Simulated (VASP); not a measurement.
Data:

```
CELL_PARAMETERS angstrom
      1.25631     0.72533     3.85777
     -1.25631     0.72533     3.85777
      0.00000    -1.45066     3.85777
ATOMIC_POSITIONS crystal
  B  0.99954 0.99954 0.99954
  N  0.33289 0.33289 0.33289
```

Level of theory: PBE GGA, VASP's PBE PAW potentials (set 64) (plane waves; VASP). Numerical set-up: 500 eV cut-off, Gaussian smearing of 0.050 eV, potentials B N.

**Question.** Give the energies of bands 2 to 6 at the high-symmetry points, in eV from the valence-band maximum.

**Answer.** 
```
band      Γ      T     H2      L     S0      F
----  -----  -----  -----  -----  -----  -----
2     -4.70  -5.66  -7.93  -8.87  -7.90  -8.83
3     -1.35  -1.35  -6.87  -4.11  -7.06  -4.13
4     -1.35  -1.35  -0.26  -0.78  -0.07  -1.03
5      4.58   8.55   4.74   5.04   4.63   4.47
6     11.52  10.92  12.31   9.62  12.16   9.78
```

The gap is indirect, 4.47 eV, from the valence maximum at H0-L at 0.18 to the conduction minimum at F.

The structure comes from a computed database's BN entry (R3m); how it stands against other phases isn't given here. It was relaxed first, which changed the volume by +15 %.
